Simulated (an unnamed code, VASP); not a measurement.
# Cross-check of W2CO2 (W2CO2 MXene monolayer) between VASP and the unnamed code, part 2 of 2

Aim: how closely do two programs agree when they are given the same cell, functional and k mesh? The cell is taken from a series of runs on this material, whose earlier steps may have relaxed, scaled, displaced or heated it; both programs get it as it stands.

VASP 6.6.1 and the unnamed code.

So far: The structure; the unnamed code: single point, PBE with D3(BJ); VASP: single point, PBE with D3(BJ); Side by side.

**5. The unnamed code: single point, PBE, spin-orbit coupling**

Level of this step: the unnamed code beside VASP: Kohn-Sham DFT, plane waves, PBE, spin-orbit coupling (unnamed code).

With cell and atoms fixed, the geometry can't cause a difference; cores, projectors, grids and the points listed under the comparison can.

The cell is taken from a series of runs on this material, whose earlier steps may have relaxed, scaled, displaced or heated it; both programs get it as it stands.

Input file input.yaml:

```yaml
crystal:
  lattice:
    - [3.0962068269, 0.0, 0.0]
    - [-1.5481034134, 2.6813937674, 0.0]
    - [0.0, 0.0, 22.4889002962]
  atoms:
    - { symbol: O, position: [0.3333333333, 0.6666666667, 0.4001974255] }
    - { symbol: W, position: [0.6666666667, 0.3333333333, 0.4508538594] }
    - { symbol: C, position: [0.0, 0.0, 0.5] }
    - { symbol: W, position: [0.3333333333, 0.6666666667, 0.5491461406] }
    - { symbol: O, position: [0.6666666667, 0.3333333333, 0.5998025745] }
kpoints:
  mp_grid: { grid: [12, 12, 1] }
  band_path:
    path: [[0, 0, 0], [0.5, 0, 0], [0.33333333, 0.33333333, 0], [0, 0, 0]]
    npoints: 16
hamiltonian:
  xc: pbe
  pseudopotentials: { kind: paw_fr }
magnetization:
  noncollinear: true
  spin_orbit: true
scf:
  occupations: { method: fermi_dirac, width: 0.05 }
  convergence: { dr2_threshold: 1.0e-09 }
efield:
  axis: 3
  dipole_correction: true
  ramp_position: 0.97
  ramp_width: 0.06
  amplitude: 0
output:
  write_potential: true
  write_density: true
  volumetric_format: npy
```

Run with:

```
$ dft run input.yaml --threads 4 --pin off --max-ram 6144MiB --backend cpu --events-out ev --progress --plain --runs-dir out
```

Numbers of over 12 decimals in the logs are rounded to 6 here.

What it wrote:

```text
[...]
non-collinear run that drives no moment, with spin-orbit: no starting moment large enough to seed its density (crystal.atoms[].spin), no starting occupations that ask for one, no magnetisation constraint and no magnetic field, so the semilocal B_xc is pinned to zero
Crystal: 5 atoms, lattice volume = 186.706 Å³
[...]
k-point 1: bands = [... 40 lower, -1.3945, -1.3945, -1.1149, -1.1149, 0.1264, 0.1264, 1.5528, 1.5528, ... 6 higher]
  k-point 2: bands = [... 40 lower, -1.4475, -1.4475, -0.4785, -0.4785, 0.5323, 0.5323, 1.7829, 1.7829, ... 6 higher]
  k-point 18: bands = [... 40 lower, 0.0894, 0.0894, 0.2397, 0.2397, 0.2430, 0.2430, 2.4779, 2.4779, ... 6 higher]
[key lines of the parts left out:]
SCF converged after 11 iterations
Magnetization: |M| = 0.0000 μB,  M = (+0.0000, +0.0000, +0.0000) μB
Free energy (F): -22204.000775 eV
Fermi energy:    0.871317 eV
Dipole field:    D = 0.000000 V/Å  (p = 0.000000 e·Å, saw-weighted, corrected)
Work function:   Φ+ = 5.8146 eV   Φ− = 5.8146 eV
```

It took 49 s on 4 threads of Arm Neoverse V1, shared host.

**6. VASP: single point, PBE, spin-orbit coupling**

The same cell, functional, mesh and smearing now go to VASP, with its own data sets.

Input file INCAR:

```
SYSTEM = W2CO2
PREC = Accurate
ENCUT = 520
EDIFF = 1E-06
NELM = 200
ISMEAR = -1
SIGMA = 0.05
LREAL = .FALSE.
ALGO = Normal
GGA = PE
LNONCOLLINEAR = .TRUE.
MAGMOM = 0 0 0 0 0 0 0 0 0 0 0 0 0 0 0
NBANDS = 40
GGA_COMPAT = .FALSE.
LASPH = .TRUE.
LSORBIT = .TRUE.
LMAXMIX = 4
LORBIT = 11
LWAVE = .FALSE.
LCHARG = .FALSE.
ISIF = 2
LDIPOL = .TRUE.
IDIPOL = 3
DIPOL = 0.5 0.5 0.5
LVHAR = .TRUE.
NELMDL = -8
KPAR = 2
```

Input file POSCAR:

```
W2CO2
1.0
    3.0962068269      0.0000000000      0.0000000000
   -1.5481034134      2.6813937674      0.0000000000
    0.0000000000      0.0000000000     22.4889002962
O W C
2 2 1
Direct
    0.3333333333      0.6666666667      0.4001974255
    0.6666666667      0.3333333333      0.5998025745
    0.6666666667      0.3333333333      0.4508538594
    0.3333333333      0.6666666667      0.5491461406
    0.0000000000      0.0000000000      0.5000000000
```

Input file KPOINTS:

```
Automatic mesh
0
Gamma
12 12 1
0 0 0
```

PAW data sets: O, W and C (PBE family, release 64).

Run with:

```
$ mpirun -np 2 vasp_ncl
```

What it wrote:

```text
[... set-up lines as in an earlier step ...]
 entering main loop
       N       E                     dE             d eps       ncg     rms          rms(c)
DAV:   1     0.236240047806E+03    0.23624E+03   -0.11394E+04  1568   0.112E+03
DAV:   2    -0.237083544800E+02   -0.25995E+03   -0.24894E+03  2200   0.291E+02
DAV:   3    -0.578088520729E+02   -0.34100E+02   -0.33439E+02  1888   0.110E+02
DAV:   4    -0.589832117661E+02   -0.11744E+01   -0.11584E+01  2104   0.219E+01
[...]
DAV:  22    -0.497227220315E+02   -0.25145E-05   -0.12874E-07  1088   0.253E-03    0.101E-03
DAV:  23    -0.497227259565E+02   -0.39250E-05   -0.13060E-07  1136   0.164E-03    0.620E-04
DAV:  24    -0.497227265207E+02   -0.56425E-06   -0.21817E-08   912   0.825E-04
   1 F= -.49722727E+02 E0= -.49717298E+02  d E =-.108574E-01  mag=     0.0000    -0.0000     0.0000
```

From OUTCAR (step 6):

```text
  Total        1.3327407      1.3327407      0.4587566      0.0000000      0.0000000     -0.0000000
  in kB       11.4366140     11.4366140      3.9367161      0.0000000      0.0000000     -0.0000000
  external PRESSURE =       8.9366480 kB  Pullay stress =       0.0000000 kB

 POSITION                                       TOTAL-FORCE (eV/Angst)
 -----------------------------------------------------------------------------------
     -0.00000      1.78760      9.00000         0.000000     -0.000000     -0.100392
      1.54810      0.89380     13.48890        -0.000000      0.000000      0.100392
      1.54810      0.89380     10.13921         0.000000     -0.000000     -0.034705
     -0.00000      1.78760     12.34969        -0.000000      0.000000      0.034705
      0.00000      0.00000     11.24445         0.000000      0.000000      0.000000
 -----------------------------------------------------------------------------------
    total drift:                                0.000000     -0.000000      0.000000

  FREE ENERGIE OF THE ION-ELECTRON SYSTEM (eV)
  ---------------------------------------------------
  free  energy   TOTEN  =       -49.7227265207 eV

  energy  without entropy=      -49.7118690726  energy(sigma->0) =      -49.71729780

 magnetization (x)
# of ion       s       p       d       tot
------------------------------------------
    1        0.000   0.000   0.000   0.000
    2        0.000   0.000   0.000   0.000
    3       -0.000  -0.000   0.000   0.000
    4       -0.000  -0.000   0.000   0.000
    5        0.000   0.000   0.000   0.000
--------------------------------------------------
tot         -0.000   0.000   0.000   0.000

 magnetization (y)
# of ion       s       p       d       tot
------------------------------------------
    1       -0.000  -0.000   0.000  -0.000
    2       -0.000   0.000   0.000   0.000
    3        0.000   0.000   0.000   0.000
    4        0.000   0.000   0.000   0.000
    5        0.000   0.000   0.000   0.000
--------------------------------------------------
tot         -0.000   0.000   0.000   0.000

 magnetization (z)
# of ion       s       p       d       tot
------------------------------------------
    1        0.000   0.000   0.000   0.000
    2        0.000   0.000   0.000   0.000
    3        0.000   0.000   0.000   0.000
    4        0.000   0.000   0.000   0.000
    5        0.000   0.000   0.000   0.000
--------------------------------------------------
tot          0.000   0.000   0.000   0.000

[... 1 part as in an earlier step ...]

[... 2 further parts left out ...]
[key lines of the parts left out:]
E-fermi :  -2.1122
```

**7. Comparison**

What differs besides the data sets and the points named for the pairs above, as far as they apply: spin-orbit coupling enters by fully relativistic files in the unnamed code and inside the spheres in VASP; the data sets hold 44 valence electrons in the unnamed code (on its fully relativistic PAW (standard-fr) files) and 28 in VASP. Total energies have different zeros and are not compared.

Compared:

| quantity | unnamed code | VASP | difference |
| --- | --- | --- | --- |
| work function, lower of the two faces (eV) | 5.81 | 5.94 | -0.13 |
| work function, higher of the two faces (eV) | 5.81 | 5.94 | -0.13 |

Where the cell holds vacuum, a pressure given here is an average over it and none of the material.

**8. Summary of results**

```yaml
difference_in_work_function_lower_of_the_two_faces_single_point_pbe_with_d3_bj: -0.098 eV
difference_in_work_function_lower_of_the_two_faces_single_point_pbe_spin_orbit_coupling: -0.13 eV
```

What this shows: The difference in work function, lower of the two faces is -0.098 eV (single point, PBE with D3(BJ)). The data sets hold unlike numbers of valence electrons (44 in the unnamed code and 28 in VASP), so part of the differences may come from the potentials. Such differences can come from data sets, numerical settings and the points named under the comparisons, not from the functional's error against experiment.

[Lines on the potential files, build, host, timing and source positions are cut from VASP's logs without a mark.]

[Logs are printed without paths, hosts, clocks, repeated set-up lines and the standing remarks that a program may print on its own settings, such as how far it seeks lower states.]

[Hosts, paths, dates, database ids (printed as entryN), source tags and the programs' standing remarks are cut or masked in the printed files.]

[VASP runs that did not converge can be left out without a line of their own.]
